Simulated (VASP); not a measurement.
Given:

```
Pd
1.0
    0.00000     1.96907     1.96907
    1.96907     0.00000     1.96907
    1.96907     1.96907     0.00000
Pd
1
Direct
  0.00000   0.00000   0.00000
```

Calculation: PBE GGA, VASP's PBE PAW potentials (set 64) (plane waves; VASP 6.6.1). Numerical set-up: 480 eV cut-off, 14×14×14 Γ-centred mesh, first-order Methfessel-Paxton smearing of 0.10 eV, potentials Pd.

Each row applies one change to this cell, which was relaxed at other settings and keeps the small stress of the first row; at a fixed cut-off the stress holds a Pulay part, so it need not integrate to ΔE exactly. Stress is in GPa, positive when the cell is compressed.

```
change                                    ΔE (meV/atom)    σxx    σyy    σzz  largest shear component, with its sign (GPa)  largest force (eV/Å)
----------------------------------------  -------------  -----  -----  -----  --------------------------------------------  --------------------
none                                                0.0   0.54   0.54   0.54                                          0.00                 0.000
isotropic strain of +0.5 %                          1.0  -1.91  -1.91  -1.91                                          0.00                 0.000
biaxial strain of -2.0 % in the yz plane           16.4   7.60   8.54   8.54                                          0.00                 0.000
uniaxial strain of -3.0 % along x                     ?      ?      ?      ?                                             ?                     ?
biaxial strain of -0.5 % in the xy plane            1.4   2.36   2.36   2.16                                          0.00                 0.000
uniaxial strain of -2.0 % along y                   4.9   3.93   4.69   3.93                                          0.00                 0.000
isotropic strain of +1.5 %                            ?      ?      ?      ?                                             ?                     ?
uniaxial strain of +3.0 % along y                   6.3  -3.69  -4.80  -3.69                                          0.00                 0.000
```

Problem. What belongs in the gaps?

Solution. 
- uniaxial strain of -3.0 % along x, ΔE (meV/atom): 10.5
- uniaxial strain of -3.0 % along x, σxx: 6.96
- uniaxial strain of -3.0 % along x, σyy: 5.82
- uniaxial strain of -3.0 % along x, σzz: 5.82
- uniaxial strain of -3.0 % along x, largest shear component, with its sign (GPa): 0.00
- uniaxial strain of -3.0 % along x, largest force (eV/Å): 0.000
- isotropic strain of +1.5 %, ΔE (meV/atom): 13.0
- isotropic strain of +1.5 %, σxx: -6.18
- isotropic strain of +1.5 %, σyy: -6.18
- isotropic strain of +1.5 %, σzz: -6.18
- isotropic strain of +1.5 %, largest shear component, with its sign (GPa): 0.00
- isotropic strain of +1.5 %, largest force (eV/Å): 0.000

Failed runs are left out, and for metals the shear rows, which the mesh's noise covers.

The compound is Pd in the fcc structure.
